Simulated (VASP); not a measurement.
A convergence study with VASP on LiCl (rock salt): a few settings are varied, all else stays as given below, so the limit is that of these other settings. The cell's lengths are 1 % over those of the tabulated start and one atom is moved, so it is off equilibrium.

```xyz
2
Lattice="0.0000 2.5957 2.5957 2.5957 0.0000 2.5957 2.5957 2.5957 0.0000" Properties=species:S:1:pos:R:3 pbc="T T T"
Li     0.0000     0.0000     0.0000
Cl     2.6563     2.5957     2.5957
```

Computed with PBE GGA, VASP's PBE PAW potentials (set 64) (plane waves; VASP). The last row used: 900 eV cut-off, 8×8×8 Γ-centred mesh, Gaussian smearing of 0.050 eV, potentials Li_sv Cl_h.

Gaps are read on the run's mesh, which can miss a band edge. Energies of different potentials or hybrids have different zeros.

```json
[
 {"setting": "ENCUT = 300, POTCAR Li_sv Cl", "E (eV/atom)": "-4.0061", "pressure (GPa)": "-3.62", "gap on the mesh (eV)": "6.672", "plane waves": "428"},
 {"setting": "ENCUT = 400, POTCAR Li_sv Cl", "E (eV/atom)": "-3.7147", "pressure (GPa)": "-1.68", "gap on the mesh (eV)": "6.277", "plane waves": "652"},
 {"setting": "ENCUT = 520, POTCAR Li_sv Cl", "E (eV/atom)": "-3.6917", "pressure (GPa)": "-0.78", "gap on the mesh (eV)": "6.138", "plane waves": "960"},
 {"setting": "ENCUT = 700, POTCAR Li_sv Cl", "E (eV/atom)": "[?]", "pressure (GPa)": "-0.78", "gap on the mesh (eV)": "[?]", "plane waves": "1480"},
 {"setting": "ENCUT = 900, POTCAR Li_sv Cl", "E (eV/atom)": "-3.6902", "pressure (GPa)": "-0.71", "gap on the mesh (eV)": "6.129", "plane waves": "2180"},
 {"setting": "ENCUT = 300, POTCAR Li Cl", "E (eV/atom)": "-3.6855", "pressure (GPa)": "-0.93", "gap on the mesh (eV)": "6.123", "plane waves": "428"},
 {"setting": "ENCUT = 400, POTCAR Li Cl", "E (eV/atom)": "-3.6858", "pressure (GPa)": "-0.70", "gap on the mesh (eV)": "6.124", "plane waves": "652"},
 {"setting": "ENCUT = 520, POTCAR Li Cl", "E (eV/atom)": "-3.6858", "pressure (GPa)": "-0.69", "gap on the mesh (eV)": "6.127", "plane waves": "960"},
 {"setting": "ENCUT = 700, POTCAR Li Cl", "E (eV/atom)": "-3.6859", "pressure (GPa)": "-0.64", "gap on the mesh (eV)": "6.127", "plane waves": "1480"},
 {"setting": "ENCUT = 900, POTCAR Li Cl", "E (eV/atom)": "-3.6859", "pressure (GPa)": "-0.64", "gap on the mesh (eV)": "6.127", "plane waves": "2180"},
 {"setting": "ENCUT = 300, POTCAR Li_sv Cl_h", "E (eV/atom)": "-4.0104", "pressure (GPa)": "-6.21", "gap on the mesh (eV)": "6.665", "plane waves": "428"},
 {"setting": "ENCUT = 400, POTCAR Li_sv Cl_h", "E (eV/atom)": "[?]", "pressure (GPa)": "[?]", "gap on the mesh (eV)": "[?]", "plane waves": "652"},
 {"setting": "ENCUT = 520, POTCAR Li_sv Cl_h", "E (eV/atom)": "-3.6922", "pressure (GPa)": "-0.83", "gap on the mesh (eV)": "6.137", "plane waves": "960"},
 {"setting": "ENCUT = 700, POTCAR Li_sv Cl_h", "E (eV/atom)": "-3.6913", "pressure (GPa)": "-0.80", "gap on the mesh (eV)": "6.132", "plane waves": "1480"},
 {"setting": "ENCUT = 900, POTCAR Li_sv Cl_h", "E (eV/atom)": "-3.6905", "pressure (GPa)": "-0.75", "gap on the mesh (eV)": "6.128", "plane waves": "2180"}
]
```

### Question
What belongs in the gaps?

### Answer

- ENCUT = 700, POTCAR Li_sv Cl, E (eV/atom): -3.6908
- ENCUT = 700, POTCAR Li_sv Cl, gap on the mesh (eV): 6.134
- ENCUT = 400, POTCAR Li_sv Cl_h, E (eV/atom): -3.7157
- ENCUT = 400, POTCAR Li_sv Cl_h, pressure (GPa): -2.35
- ENCUT = 400, POTCAR Li_sv Cl_h, gap on the mesh (eV): 6.276

Left out are rungs that failed or repeat a setting and relaxations that didn't move; long series are thinned to 24 rows.

The compound is LiCl in the rock salt structure. The cell was not relaxed at this level, it is distorted from the ideal structure.
